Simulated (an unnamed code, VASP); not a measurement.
## C ((7,0) C nanotube): VASP beside the unnamed code

One calculation is typed for both programs; each brings its own data sets. How far apart do they land? Of the first pair: The structure shown is the start of the unnamed-code relaxation below; VASP solves that cell, so the two are compared at the walk's first step.

Method: plane waves, with VASP 6.6.1 beside it; PBE, in the unnamed code.

## (1) Set-up

The cell holds 28 atoms: 28 C. Cell: a = 12.280 Å, b = 12.143 Å, c = 4.260 Å, α = 90.0°, β = 90.0°, γ = 90.0°. Vacuum lies along a and b. The structure's axis is c.

## (2) the unnamed code: relaxation, PBE

The unnamed code runs on its default PAW (the set named soft_2) files.

The two programs are compared at the cell with which this relaxation starts, whose forces are those of its first step.

Contents of input.yaml:

```yaml
crystal:
  lattice:
    - [12.28, 0.0, 0.0]
    - [0.0, 12.143, 0.0]
    - [0.0, 0.0, 4.26]
  atoms:
    - { symbol: C, position: [0.298970331, 0.597899308, 0.0] }
    - { symbol: C, position: [0.298970331, 0.402084957, 0.0] }
    - { symbol: C, position: [0.450356187, 0.719987559, 0.0] }
    - { symbol: C, position: [0.450356187, 0.279996706, 0.0] }
    - { symbol: C, position: [0.639131261, 0.676414767, 0.0] }
    - { symbol: C, position: [0.639131261, 0.323569498, 0.0] }
    - { symbol: C, position: [0.723144073, 0.499992133, 0.0] }
    - { symbol: C, position: [0.298970331, 0.597899308, 0.333333333] }
    - { symbol: C, position: [0.298970331, 0.402084957, 0.333333333] }
    - { symbol: C, position: [0.450356187, 0.719987559, 0.333333333] }
    - { symbol: C, position: [0.450356187, 0.279996706, 0.333333333] }
    - { symbol: C, position: [0.639131261, 0.676414767, 0.333333333] }
    - { symbol: C, position: [0.639131261, 0.323569498, 0.333333333] }
    - { symbol: C, position: [0.723144073, 0.499992133, 0.333333333] }
    - { symbol: C, position: [0.276872964, 0.499992133, 0.5] }
    - { symbol: C, position: [0.360885776, 0.676414767, 0.5] }
    - { symbol: C, position: [0.360885776, 0.323569498, 0.5] }
    - { symbol: C, position: [0.549660851, 0.719987559, 0.5] }
    - { symbol: C, position: [0.549660851, 0.279996706, 0.5] }
    - { symbol: C, position: [0.701046707, 0.597899308, 0.5] }
    - { symbol: C, position: [0.701046707, 0.402084957, 0.5] }
    - { symbol: C, position: [0.276872964, 0.499992133, 0.833333333] }
    - { symbol: C, position: [0.360885776, 0.676414767, 0.833333333] }
    - { symbol: C, position: [0.360885776, 0.323569498, 0.833333333] }
    - { symbol: C, position: [0.549660851, 0.719987559, 0.833333333] }
    - { symbol: C, position: [0.549660851, 0.279996706, 0.833333333] }
    - { symbol: C, position: [0.701046707, 0.597899308, 0.833333333] }
    - { symbol: C, position: [0.701046707, 0.402084957, 0.833333333] }
kpoints:
  mp_grid: { grid: [1, 1, 19] }
scf:
  occupations: { method: fermi_dirac, width: 0.05 }
hamiltonian:
  xc: pbe
relax:
  cell: { fix: [a, b, alpha, beta, gamma] }
  max_steps: 60
```

The run is started by

```console
dft run input.yaml --threads 4 --pin off --max-ram 16384MiB --backend cpu --events-out ev --progress --plain --runs-dir out
```

Numbers of over 12 decimals in the logs are rounded to 6 here.

Output:

```text
Engine: dft, aarch64-unknown-linux-gnu
Pseudopotentials: kind: paw
Pseudopotential: C, paw, valence charge 4, recommended cutoff 420 eV (normal), C.paw
Functional definition: PBE
  parameter kappa = 0.804
  parameter beta = 0.066725
  exchange = pbe_x(kappa = kappa, mu = beta*pi^2/3)
  correlation = pbe_c(beta = beta)
Crystal: 28 atoms, lattice volume = 635.234 Å³
Basis set: ecut = 420 eV, 12407 PW (Γ), exchange–correlation on 180×180×60 points (8 copies of the dense FFT grid, shifted against one another)
Bands: 84, of which v1, the nominal top of the filled ones, is band 56 counted from 1 (55 counted from 0)
Symmetry: 8 space group operations
Space group: Pmma (ITA 51), of the structure as read, at distance tolerance 8.6e-5 Å
k-points: 10 of 19
Non-local potential: C, projectors of the file, l = 0: 2, l = 1: 2, l = 2: 1
PAW form: soft (Blöchl's): semilocal exchange-correlation on the pseudo side does not see the compensation charge
PAW one-centre angular grid: C, 110 points (default); XC on 64 Gauss nodes
Initial density: superposition of atomic densities (neutral atoms: chi_scale 0, normalization atom), corrected by the library's trained network
Initial wavefunctions: pseudopotential atomic-orbital guess
Functional: x = pbe(κ = 0.804, μ = 0.219515), c = pbe(β = 0.066725)
SCF iter   1: F=—  HF=-7018.686334 eV  |F-HF|=—  |Δ(HF+E_count)|=         —  Δρ=3.71e-3  dr2=5.26e-2  ethr=1.77e-3  ⟨swp⟩=13.1  Hψ=6200  notcnv=0  defer=88
preconditioner: auto → Resta (q_TF=auto, 2.043 Å⁻¹)  ε∞=2.2  [insulator: Δε(μ)=0.479 eV  Ē_g=14.262 eV  σ=0.050 eV  W_gap=0.98  n_scr=86 (ndim 8)  ℏωp=15.6 eV  f_vac=0.580  D(μ)=0.05/eV (n_scr^D=0)  ε∞_Penn≈2.2  vacuum switching on, ρ_ref=1.5e-2 e/Å³]
SCF iter   2: F=—  HF=-7018.719022 eV  |F-HF|=—  |Δ(HF+E_count)|=   3.27e-2  Δρ=2.00e-3  dr2=1.69e-2  ethr=4.70e-5  ⟨swp⟩=2.0  Hψ=1217  notcnv=0  defer=148
SCF iter   3: F=—  HF=-7018.732466 eV  |F-HF|=—  |Δ(HF+E_count)|=   1.34e-2  Δρ=1.62e-4  dr2=1.32e-4  ethr=1.51e-5  ⟨swp⟩=2.9  Hψ=1153  notcnv=0  defer=148
SCF iter   4: F=—  HF=-7018.732602 eV  |F-HF|=—  |Δ(HF+E_count)|=   1.36e-4  Δρ=4.09e-5  dr2=1.72e-5  ethr=1.18e-7  ⟨swp⟩=2.0  Hψ=1202  notcnv=0  defer=148
SCF iter   5: F=—  HF=-7018.733049 eV  |F-HF|=—  |Δ(HF+E_count)|=   4.47e-4  Δρ=1.85e-5  dr2=4.15e-6  ethr=1.54e-8  ⟨swp⟩=2.0  Hψ=1171  notcnv=0  defer=153
SCF iter   6: F=—  HF=-7018.733048 eV  |F-HF|=—  |Δ(HF+E_count)|=   7.83e-7  Δρ=5.54e-6  dr2=4.45e-7  ethr=3.70e-9  ⟨swp⟩=2.0  Hψ=1094  notcnv=0  defer=153
SCF iter   7: F=-7018.733048 eV  HF=-7018.733048 eV  |F-HF|=1.32e-8  |Δ(HF+E_count)|=   6.29e-8  Δρ=2.27e-6  dr2=3.94e-8  ethr=8.93e-11  ⟨swp⟩=5.0  Hψ=2631  notcnv=0
SCF 1 converged in 7 iterations: F = -7018.733048 eV  dr2 = 3.94e-8
  greatest PAW one-centre occupation: 0.676 electrons in one spin orbital (limit 2), on the C atom at site 21 (counted from 0), in its partial waves of l = 0
relax step   1: F+E_penalty+E_count = -7018.73304785 eV  Δ(F+E_penalty+E_count) = +0.000e0 eV  max|allowed force component| = 4.556e-1 eV/Å  Δτ_max = 0.0000 Å  P = +3.637 GPa  Ω = 635.234 Å³  fix = [a, b, alpha, beta, gamma]  reactions: a +4.365, b +4.366 GPa  (7 SCF iters, dr2 threshold 1.00e-7 eV, accepted)
[...]
relax step   4: F+E_penalty+E_count = -7019.10065225 eV  Δ(F+E_penalty+E_count) = -2.404e-3 eV  max|allowed force component| = 9.511e-3 eV/Å  Δτ_max = 0.0017 Å  P = +0.011 GPa  Ω = 636.611 Å³  energy of the carried Pulay correction = -1.819e-3 eV  fix = [a, b, alpha, beta, gamma]  reactions: a -0.008, b -0.006 GPa  (5 SCF iters, dr2 threshold 9.89e-7 eV, accepted)
[...]
relax step   5: F+E_penalty+E_count = -7019.10237438 eV  Δ(F+E_penalty+E_count) = -1.722e-3 eV  max|allowed force component| = 9.517e-3 eV/Å  Δτ_max = 0.0000 Å  P = +0.019 GPa  Ω = 636.611 Å³  fix = [a, b, alpha, beta, gamma]  reactions: a +0.002, b +0.011 GPa  stress off target by 4.36e-2 GPa on what of the cell is left free  SCF on the basis re-selected at this cell (its energy is not comparable with the rows above)  (6 SCF iters)
basis re-selected at this cell: Δ(F+E_penalty+E_count) = -1.722e-3 eV, ΔP = +0.007 GPa vs the last step (what re-selecting the basis moved, of the pressure what is left beyond the Pulay correction that the steps carried, after the strain that the cell walked since its last selection, with what the two solves' SCF thresholds leave and, on support functions, any second-order correction that the steps lacked; it is no m [...]
SCF converged after 6 iterations
Free energy (F): -7019.102374 eV
Harris-Foulkes:  -7019.102374 eV  (|F-HF|=1.82e-9)
Internal energy: -7019.095748 eV  (E = F + TS)
E sigma→0 (E₀):  -7019.099061 eV
Entropy (-TS):   -0.006627 eV (-0.237 meV/atom)
Fermi energy:    -0.246012 eV
--- Per-component energies (eV) ---
  E_band       = -1018.224831
  E_kinetic    = 2538.079962
  E_local      = -22775.734812  (includes V_loc(G=0)·N_el)
  E_nonlocal   = 762.664794
  E_hartree    = 10152.418219
  E_xc         = -1340.151548
  E_vxc        = -1658.914665  (∫ρ·V_xc dr)
  E_paw        = -2780.551903  (= ΣΔE_a)
  E_vpaw       = -189.156634  (= ΣTr[D̂ρ^β])
  E_aug_tail   = 0.000200  (compensation charges beyond the density's cutoff)
  E_ewald      = 6424.179340
  E_smearing   = -0.006627  (= −TS)
  E_closure    = -0.000000  (closes the sum)
  Σ components = -7019.102374   (vs F -7019.102374, Δ=0.00e0)
--- Forces (eV/Å), atoms counted from 1 ---
  atom   1  C     -0.00052670     0.00042432    -0.00951662
  atom   2  C     -0.00052670    -0.00042432    -0.00951662
  atom   3  C     -0.00009031     0.00077246    -0.00909842
  atom   4  C     -0.00009031    -0.00077246    -0.00909842
  atom   5  C      0.00024830     0.00058924    -0.00918516
  atom   6  C      0.00024830    -0.00058924    -0.00918516
  atom   7  C      0.00082458    -0.00000000    -0.00913736
  atom   8  C     -0.00052670     0.00042432     0.00951662
  atom   9  C     -0.00052670    -0.00042432     0.00951662
  atom  10  C     -0.00009031     0.00077246     0.00909842
  atom  11  C     -0.00009031    -0.00077246     0.00909842
  atom  12  C      0.00024830     0.00058924     0.00918516
  atom  13  C      0.00024830    -0.00058924     0.00918516
  atom  14  C      0.00082458     0.00000000     0.00913736
  atom  15  C     -0.00082458    -0.00000000    -0.00913736
  atom  16  C     -0.00024830     0.00058924    -0.00918516
  atom  17  C     -0.00024830    -0.00058924    -0.00918516
  atom  18  C      0.00009031     0.00077246    -0.00909842
  atom  19  C      0.00009031    -0.00077246    -0.00909842
  atom  20  C      0.00052670     0.00042432    -0.00951662
  atom  21  C      0.00052670    -0.00042432    -0.00951662
  atom  22  C     -0.00082458    -0.00000000     0.00913736
  atom  23  C     -0.00024830     0.00058924     0.00918516
  atom  24  C     -0.00024830    -0.00058924     0.00918516
  atom  25  C      0.00009031     0.00077246     0.00909842
  atom  26  C      0.00009031    -0.00077246     0.00909842
  atom  27  C      0.00052670     0.00042432     0.00951662
  atom  28  C      0.00052670    -0.00042432     0.00951662
  max |Σ_I F_I| component: 4.34e-19 eV/Å
--- Stress (GPa, compression-positive) ---
        0.001532       0.000000       0.000000
        0.000000       0.010668       0.000000
        0.000000       0.000000       0.043578
  P = ⅓ Tr σ = 0.0186 GPa (0.186 kbar)
--- Relaxed structure (4 steps of the walk, 4 accepted, 1 SCFs on fresh bases) ---
  F+E_penalty+E_count = -7019.10237438 eV   max|allowed force component| = 9.517e-3 eV/Å   (the final SCF, on the basis selected at the relaxed cell)
  cell:  # Å, volume = 636.6108 Å³
    - [12.28, 0.0, 0.0]
    - [0.0, 12.143, 0.0]
    - [0.0, 0.0, 4.269231]
  atoms:
    - { symbol: C, position: [0.294837, 0.599906, 0.000547263] }
    - { symbol: C, position: [0.294837, 0.400078, 0.000547263] }
    - { symbol: C, position: [0.449336, 0.724501, 0.000543421] }
    - { symbol: C, position: [0.449336, 0.275484, 0.000543421] }
    - { symbol: C, position: [0.641980, 0.680020, 0.000538258] }
    - { symbol: C, position: [0.641980, 0.319964, 0.000538258] }
    - { symbol: C, position: [0.727743, 0.499992, 0.00053924] }
    - { symbol: C, position: [0.294837, 0.599906, 0.332786] }
    - { symbol: C, position: [0.294837, 0.400078, 0.332786] }
    - { symbol: C, position: [0.449336, 0.724501, 0.332790] }
    - { symbol: C, position: [0.449336, 0.275484, 0.332790] }
    - { symbol: C, position: [0.641980, 0.680020, 0.332795] }
    - { symbol: C, position: [0.641980, 0.319964, 0.332795] }
    - { symbol: C, position: [0.727743, 0.499992, 0.332794] }
    - { symbol: C, position: [0.272274, 0.499992, 0.500539] }
    - { symbol: C, position: [0.358037, 0.680020, 0.500538] }
    - { symbol: C, position: [0.358037, 0.319964, 0.500538] }
    - { symbol: C, position: [0.550682, 0.724501, 0.500543] }
    - { symbol: C, position: [0.550682, 0.275484, 0.500543] }
    - { symbol: C, position: [0.705180, 0.599906, 0.500547] }
    - { symbol: C, position: [0.705180, 0.400078, 0.500547] }
    - { symbol: C, position: [0.272274, 0.499992, 0.832794] }
    - { symbol: C, position: [0.358037, 0.680020, 0.832795] }
    - { symbol: C, position: [0.358037, 0.319964, 0.832795] }
    - { symbol: C, position: [0.550682, 0.724501, 0.832790] }
    - { symbol: C, position: [0.550682, 0.275484, 0.832790] }
    - { symbol: C, position: [0.705180, 0.599906, 0.832786] }
    - { symbol: C, position: [0.705180, 0.400078, 0.832786] }
```

It took 52 s on 4 threads of Arm Neoverse V1, shared host; peak memory 1.6 GiB.

The column dr2 measures how far the density is from self-consistency, as an energy; F and HF (Harris–Foulkes) agree once it is small.

[end of part 1 of 3]

[Lines on the potential files, build, host, timing and source positions are cut from VASP's logs without a mark.]

[Logs are printed without paths, hosts, clocks, repeated set-up lines and the standing remarks that a program may print on its own settings, such as how far it seeks lower states.]

[Hosts, paths, dates, database ids (printed as entryN), source tags and the programs' standing remarks are cut or masked in the printed files.]

[VASP runs that did not converge can be left out without a line of their own.]
